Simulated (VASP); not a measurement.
# NiMoIrPdW (P4mm) in VASP: single point with PBE

Aim: the single point of NiMoIrPdW with PBE.

Everything below comes from runs of VASP 6.6.1. Logs are shortened: lines on timing, memory, paths and dates and some standing lists are left out, and cuts for length are marked.

## Step 1: The cell of the first run

The structure is tetragonal, space group P4mm (No. 99). Conventional cell: a = 2.601 Å, b = 2.601 Å, c = 12.589 Å, α = 90.00°, β = 90.00°, γ = 90.00°. Ni (site symmetry 4mm) has 1 Mo at 2.29 Å and 1 Pd at 2.54 Å and 4 Ni at 2.60 Å within 3.0 Å. Mo (site symmetry 4mm) has 1 Ni at 2.29 Å and 4 Mo at 2.60 Å and 1 W at 2.69 Å within 3.0 Å. Pd (site symmetry 4mm) has 1 Ni at 2.54 Å and 4 Pd at 2.60 Å and 1 Ir at 2.64 Å within 3.3 Å. Ir (site symmetry 4mm) has 1 W at 2.43 Å and 4 Ir at 2.60 Å and 1 Pd at 2.64 Å within 3.2 Å. W (site symmetry 4mm) has 1 Ir at 2.43 Å and 4 W at 2.60 Å and 1 Mo at 2.69 Å within 3.2 Å.

## Step 2: Single point, PBE, collinear spin, ferromagnetic start

Input file INCAR:

```
PREC     = Accurate       # precision mode
ENCUT    = 600            # plane-wave cutoff, eV
EDIFF    = 1E-6           # SCF threshold, eV
ISMEAR   = 0              # smearing method
SIGMA    = 0.2            # smearing width, eV
LREAL    = F              # projectors in reciprocal space
LASPH    = T              # aspherical terms in the spheres
NELM     = 200            # most SCF steps
ALGO     = Normal         # electronic algorithm
ISIF     = 2              # what is computed and relaxed
LWAVE    = F              # write WAVECAR
LCHARG   = F              # write CHGCAR
ISPIN    = 2              # spin polarisation
MAGMOM   = 2 0 0 0 0      # initial moments
LORBIT   = 11             # projections on sites
LMAXMIX  = 4              # l up to which the mixer works
GGA      = PE             # functional
NBANDS   = 40             # bands
GGA_COMPAT= F
```

Input file KPOINTS:

```
Automatic mesh
0
Gamma
  6 6 2
```

Input file POSCAR:

```
NiMoIrPdW
1.0
    2.6009737730      0.0000000000      0.0000000000
    0.0000000000      2.6009737730      0.0000000000
    0.0000000000      0.0000000000     12.5890253116
Ni Mo Pd Ir W
1 1 1 1 1
Direct
    0.0000000000      0.0000000000      0.6071880917
    0.0000000000      0.0000000000      0.7889042872
    0.0000000000      0.0000000000      0.4057087716
    0.0000000000      0.0000000000      0.1956817287
    0.0000000000      0.0000000000      0.0025171207
```

Potentials or basis: VASP PAW PBE potentials, release 64 (Ni, Mo_sv, Pd, Ir, W_sv).

Launch:

```bash
$ cat potpaw_PBE.64/Ni/POTCAR potpaw_PBE.64/Mo_sv/POTCAR potpaw_PBE.64/Pd/POTCAR potpaw_PBE.64/Ir/POTCAR potpaw_PBE.64/W_sv/POTCAR > POTCAR
$ mpirun -np 1 vasp_std > vasp.out
```

OUTCAR:

```text
PREC = Accurate
   ENCUT = 600
   EDIFF = 1E-6
   ISMEAR = 0
   LREAL = F
   LASPH = T
   NELM = 200
   ISIF = 2
   ISPIN = 2
   LORBIT = 11
   GGA = PE

 ion  position               nearest neighbor table
   1  0.000  0.000  0.607-   2 2.29   3 2.54
   2  0.000  0.000  0.789-   1 2.29   5 2.69
   3  0.000  0.000  0.406-   1 2.54   4 2.64
   4  0.000  0.000  0.196-   5 2.43   3 2.64
   5  0.000  0.000  0.003-   4 2.43   2 2.69

  LATTYP: Found a simple tetragonal cell.
 ALAT       =     2.6009737730
 C/A-ratio  =     4.8401200513

  Lattice vectors:

 A1 = (   2.6009737730,   0.0000000000,   0.0000000000)
 A2 = (   0.0000000000,   2.6009737730,   0.0000000000)
 A3 = (   0.0000000000,   0.0000000000,  12.5890253116)

Analysis of symmetry for initial positions (statically):
=====================================================================
 Subroutine PRICEL returns:
 Original cell was already a primitive cell.

 Routine SETGRP: Setting up the symmetry group for a
 simple tetragonal supercell.

 Subroutine GETGRP returns: Found  8 space group operations
 (whereof  8 operations were pure point group operations)
 out of a pool of 16 trial point group operations.

The static configuration has the point symmetry C_4v.

Analysis of symmetry for dynamics (positions and initial velocities):
=====================================================================
 Subroutine PRICEL returns:
 Original cell was already a primitive cell.

 Routine SETGRP: Setting up the symmetry group for a
 simple tetragonal supercell.

 Subroutine GETGRP returns: Found  8 space group operations
 (whereof  8 operations were pure point group operations)
 out of a pool of 16 trial point group operations.

The dynamic configuration has the point symmetry C_4v.

Analysis of structural, dynamic, and magnetic symmetry:
=====================================================================
 Subroutine PRICEL returns:
 Original cell was already a primitive cell.

 Routine SETGRP: Setting up the symmetry group for a
 simple tetragonal supercell.

 Subroutine GETGRP returns: Found  8 space group operations
 (whereof  8 operations were pure point group operations)
 out of a pool of 16 trial point group operations.

The overall configuration has the point symmetry C_4v.

 Subroutine INISYM returns: Found  8 space group operations
 (whereof  8 operations are pure point group operations),
 and found     1 'primitive' translations

----------------------------------------------------------------------------------------

                                     Primitive cell

  volume of cell :      85.1656

  direct lattice vectors                    reciprocal lattice vectors
     2.600973773  0.000000000  0.000000000     0.384471389  0.000000000  0.000000000
     0.000000000  2.600973773  0.000000000     0.000000000  0.384471389  0.000000000
     0.000000000  0.000000000 12.589025312     0.000000000  0.000000000  0.079434267

  length of vectors
     2.600973773  2.600973773 12.589025312     0.384471389  0.384471389  0.079434267

  position of ions in fractional coordinates (direct lattice)
     0.000000000  0.000000000  0.607188092
     0.000000000  0.000000000  0.788904287
     0.000000000  0.000000000  0.405708772
     0.000000000  0.000000000  0.195681729
     0.000000000  0.000000000  0.002517121

  ion indices of the primitive-cell ions
   primitive index   ion index
                 1           1
                 2           2
                 3           3
                 4           4
                 5           5

----------------------------------------------------------------------------------------

 KPOINTS: Automatic mesh

Automatic generation of k-mesh.
 Grid dimensions read from file:
 generate k-points for:    6    6    2

 Generating k-lattice:

  Cartesian coordinates                     Fractional coordinates (reciprocal lattice)
     0.064078565  0.000000000  0.000000000     0.166666667  0.000000000  0.000000000
     0.000000000  0.064078565  0.000000000     0.000000000  0.166666667  0.000000000
     0.000000000  0.000000000  0.039717134     0.000000000  0.000000000  0.500000000

  Length of vectors
     0.064078565  0.064078565  0.039717134

  Shift w.r.t. Gamma in fractional coordinates (k-lattice)
     0.000000000  0.000000000  0.000000000

 Subroutine IBZKPT returns following result:
 ===========================================

 Found     20 irreducible k-points:

 Following reciprocal coordinates:
            Coordinates               Weight
  0.000000  0.000000  0.000000      1.000000
  0.166667  0.000000  0.000000      4.000000
  0.333333  0.000000  0.000000      4.000000
  0.500000  0.000000  0.000000      2.000000
  0.166667  0.166667  0.000000      4.000000
  0.333333  0.166667  0.000000      8.000000
[... 12 lines left out ...]
  0.500000  0.333333  0.500000      4.000000
  0.500000  0.500000  0.500000      1.000000
   k-points           NKPTS =     20   k-points in BZ     NKDIM =     20   number of bands    NBANDS=     40
   number of dos      NEDOS =    301   number of ions     NIONS =      5
   total plane-waves  NPLWV =  62208
   dimension x,y,z NGX =    24 NGY =   24 NGZ =  108
   dimension x,y,z NGXF=    48 NGYF=   48 NGZF=  216
   ions per type =               1   1   1   1   1
   NGX,Y,Z   is equivalent  to a cutoff of  15.34, 15.34, 14.26 a.u.
   NGXF,Y,Z  is equivalent  to a cutoff of  30.68, 30.68, 28.52 a.u.
 SYSTEM =  unknown system
   PREC   = accura    normal or accurate (medium, high low for compatibility)
   ISTART =      0    job   : 0-new  1-cont  2-samecut
   ICHARG =      2    charge: 1-file 2-atom 10-const
   ISPIN  =      2    spin polarized calculation?
   LNONCOLLINEAR =      F non collinear calculations
   LSORBIT =      F    spin-orbit coupling
   LASPH  =      T    aspherical Exc in radial PAW
   ENCUT  =  600.0 eV  44.10 Ry    6.64 a.u.   5.19  5.19 25.14*2*pi/ulx,y,z
   NELM   =    200;   NELMIN=  2; NELMDL= -5     # of ELM steps
   EDIFF  = 0.1E-05   stopping-criterion for ELM
   LREAL  =      F    real-space projection
   EDIFFG = 0.1E-04   stopping-criterion for IOM
   NSW    =      0    number of steps for IOM
   IBRION =     -1    ionic relax: 0-MD 1-quasi-New 2-CG
   NFREE  =      0    steps in history (QN), initial steepest desc. (CG)
   ISIF   =      2    stress and relaxation
   ISYM   =      2    0-nonsym 1-usesym 2-fastsym
   POTIM  = 0.5000    time-step for ionic-motion
   TEBEG  =    0.0;   TEEND  =   0.0 temperature during run
   PSTRESS=    0.0 pullay stress
   NELECT =      57.0000    total number of electrons
   NUPDOWN=      -1.0000    fix difference up-down
   EMIN   =  10.00;   EMAX   =-10.00  energy-range for DOS
   EFERMI =   0.00;   METHOD = LEGACY
   ISMEAR =     0;   SIGMA  =   0.20  broadening in eV -4-tet -1-fermi 0-gaus
   EFERMI_NEDOS =   21; number of points for ismear=-14 and -15
   IALGO  =     38    algorithm
   IMIX   =      4    mixing-type and parameters
     AMIX     =   0.40;   BMIX     =  1.00
     AMIX_MAG =   1.60;   BMIX_MAG =  1.00
  volume/ion in A,a.u.               =      17.03       114.95
  Fermi-wavevector in a.u.,A,eV,Ry     =   1.432007  2.706101 27.900701  2.050644
  Thomas-Fermi vector in A             =   2.551681
   LORBIT       =     11    0 simple, 1 ext, 2 COOP (PROOUT), +10 PAW based schemes
   GGA     = PE    functional components
   LHFCALC =     F    Hartree Fock is set to
   AEXX    =    0.0000 exact exchange contribution
   IVDW    =     0    specifies the selected vdW correction
   LEPSILON=     F    determine dielectric tensor
   LRPA    =     F    only Hartree local field effects (RPA)
 spin polarized calculation
 Gauss-broadening in eV      SIGMA  =   0.20
  energy-cutoff  :      600.00
  volume of cell :       85.17
 maximum number of plane-waves:      2882
 NGX is ok and might be reduce to    24
   NGX = 11   NGY = 11   NGZ = 51

 number of electron      56.9999995 magnetization       0.0126870

 number of electron      56.9999995 magnetization      -0.0023773

 Free energy of the ion-electron system (eV)
  ---------------------------------------------------
  ext. energy  EPLUGINS =         0.00000000
  ---------------------------------------------------
  free energy    TOTEN  =       -38.69909420 eV

  energy without entropy =      -38.54872022  energy(sigma->0) =      -38.62390721

 E-fermi :   8.1002     XC(G=0): -12.3064

 val. band max:        8.0802721657   @ k =   0.5000   0.3333   0.5000
 cond. band min:       8.1071513629   @ k =   0.3333   0.1667   0.0000
 fundamental gap:      0.0268791972
 Fermi energy:         8.1001833902

 spin component 1

 k-point     1 :       0.0000    0.0000    0.0000
  band No.  band energies     occupation
      1     -65.8097      1.00000
      2     -52.8375      1.00000
      3     -30.2061      1.00000
      4     -29.3296      1.00000
      5     -29.3296      1.00000
      6     -27.0187      1.00000
[... 32 lines left out ...]
     39      14.1549      0.00000
     40      17.1285      0.00000

 k-point     2 :       0.1667    0.0000    0.0000
  band No.  band energies     occupation
      1     -65.7820      1.00000
      2     -52.7902      1.00000
      3     -30.1651      1.00000
      4     -29.7011      1.00000
      5     -29.2981      1.00000
      6     -26.9762      1.00000
[... 763 lines left out ...]
     39      16.3110      0.00000
     40      16.6892      0.00000

 k-point    20 :       0.5000    0.5000    0.5000
  band No.  band energies     occupation
      1     -65.5894      1.00000
      2     -52.4594      1.00000
      3     -30.5384      1.00000
      4     -30.5384      1.00000
      5     -29.8853      1.00000
      6     -27.3336      1.00000
[... 32 lines left out ...]
     39      17.3340      0.00000
     40      17.3340      0.00000
 Fermi energy:         8.1001833902

 spin component 2

 k-point     1 :       0.0000    0.0000    0.0000
  band No.  band energies     occupation
      1     -65.8097      1.00000
      2     -52.8375      1.00000
      3     -30.2062      1.00000
      4     -29.3297      1.00000
      5     -29.3297      1.00000
      6     -27.0187      1.00000
[... 32 lines left out ...]
     39      14.1546      0.00000
     40      17.1282      0.00000

 k-point     2 :       0.1667    0.0000    0.0000
  band No.  band energies     occupation
      1     -65.7820      1.00000
      2     -52.7902      1.00000
      3     -30.1651      1.00000
      4     -29.7012      1.00000
      5     -29.2981      1.00000
      6     -26.9762      1.00000
[... 763 lines left out ...]
     39      16.3106      0.00000
     40      16.6890      0.00000

 k-point    20 :       0.5000    0.5000    0.5000
  band No.  band energies     occupation
      1     -65.5894      1.00000
      2     -52.4593      1.00000
      3     -30.5384      1.00000
      4     -30.5384      1.00000
      5     -29.8853      1.00000
      6     -27.3335      1.00000
[... 32 lines left out ...]
     39      17.3335      0.00000
     40      17.3335      0.00000

------------------------ aborting loop because EDIFF is reached ----------------------------------------

  FORCE on cell =-STRESS in cart. coord.  units (eV):
  Direction    XX          YY          ZZ          XY          YZ          ZX
  --------------------------------------------------------------------------------------
  -------------------------------------------------------------------------------------
  Total        0.2248127      0.2248127      0.2819014      0.0000000      0.0000000      0.0000000
  in kB        4.2292897      4.2292897      5.3032706      0.0000000      0.0000000      0.0000000
  external PRESSURE =       4.5872833 kB  Pullay stress =       0.0000000 kB

 VOLUME and BASIS-vectors are now :
 -----------------------------------------------------------------------------
  energy-cutoff  :      600.00
  volume of cell :       85.17
      direct lattice vectors                 reciprocal lattice vectors
     2.600973773  0.000000000  0.000000000     0.384471389  0.000000000  0.000000000
     0.000000000  2.600973773  0.000000000     0.000000000  0.384471389  0.000000000
     0.000000000  0.000000000 12.589025312     0.000000000  0.000000000  0.079434267

 POSITION                                       TOTAL-FORCE (eV/Angst)
 -----------------------------------------------------------------------------------
      0.00000      0.00000      7.64391         0.000000      0.000000     -0.053827
      0.00000      0.00000      9.93154         0.000000      0.000000      0.048634
      0.00000      0.00000      5.10748        -0.000000      0.000000      0.002920
      0.00000      0.00000      2.46344        -0.000000      0.000000      0.133335
      0.00000      0.00000      0.03169         0.000000      0.000000     -0.131063
 -----------------------------------------------------------------------------------
    total drift:                               -0.000000     -0.000000      0.000668

  FREE ENERGIE OF THE ION-ELECTRON SYSTEM (eV)
  ---------------------------------------------------
  free  energy   TOTEN  =       -38.6990942004 eV

  energy  without entropy=      -38.5487202177  energy(sigma->0) =      -38.62390721

 total charge

# of ion       s       p       d       tot
------------------------------------------
    1        0.459   0.315   8.349   9.123
    2        2.402   6.125   4.058  12.585
    3        0.479   0.349   8.563   9.391
    4        0.719   0.531   7.050   8.300
    5        2.461   6.229   3.505  12.195
--------------------------------------------------
tot          6.520  13.549  31.526  51.595

 magnetization (x)

# of ion       s       p       d       tot
------------------------------------------
    1       -0.000  -0.000   0.001   0.001
    2       -0.000   0.000   0.000   0.000
    3       -0.000  -0.000  -0.000  -0.000
    4       -0.000  -0.000  -0.001  -0.002
    5       -0.000  -0.000  -0.000  -0.000
--------------------------------------------------
tot         -0.000  -0.000  -0.001  -0.001
```

Wall time 10 min (1 thread of Oxide Virtual Turin-like, shared host); peak memory 0.35 GiB.

What came out:

```yaml
Free_energy: -38.6991 eV
Pressure: 0.5 GPa
Largest_force: 0.133 eV/Å
Net_moment: 0.00 μB per cell
Valence_electrons_inside_the_program's_atomic_spheres: Ni 9.12; Mo 12.59; Pd 9.39; Ir 8.30; W 12.20
```

Forces in eV/Å, atoms in the order of the input:
```
Ni   0.000  0.000 -0.054
Mo   0.000  0.000  0.049
Pd   0.000  0.000  0.003
Ir   0.000  0.000  0.133
W    0.000  0.000 -0.131
```

Levels at points of the mesh, in eV from the Fermi level:
Spin up:
```tsv
k point	band 26	band 27	band 28	band 29	band 30	band 31
(0.00, 0.00, 0.00)	-0.76	-0.33	-0.19	-0.19	-0.12	0.12
(0.50, 0.00, 0.00)	-0.38	-0.33	0.15	0.73	1.06	1.58
(0.50, 0.50, 0.00)	0.47	0.47	1.25	1.44	3.34	4.43
(0.00, 0.00, 0.50)	-0.84	-0.22	-0.22	-0.12	0.05	0.12
(0.50, 0.00, 0.50)	-0.59	-0.10	0.13	0.61	1.06	1.58
(0.50, 0.50, 0.50)	0.23	0.29	0.90	1.25	3.34	4.55
```
Spin down:
```
           k point  band 25  band 26  band 27  band 28  band 29  band 30  band 31  band 32
(0.00, 0.00, 0.00)    -0.89    -0.76    -0.33    -0.19    -0.19    -0.11     0.12     1.44
(0.50, 0.00, 0.00)    -0.62    -0.38    -0.33     0.15     0.73     1.06     1.58     2.50
(0.50, 0.50, 0.00)     0.29     0.47     0.47     1.25     1.44     3.34     4.43     4.82
(0.00, 0.00, 0.50)    -0.84    -0.84    -0.23    -0.23    -0.11     0.05     0.12     1.44
(0.50, 0.00, 0.50)    -0.72    -0.59    -0.10     0.13     0.61     1.06     1.58     1.70
(0.50, 0.50, 0.50)     0.23     0.23     0.29     0.90     1.25     3.34     4.55     5.52
```

Caveat: the k points lie up to 0.40 Å⁻¹ apart; the moments typed at the start vanished in this run; spin-orbit coupling is left out, which moves the levels of the heavy elements.
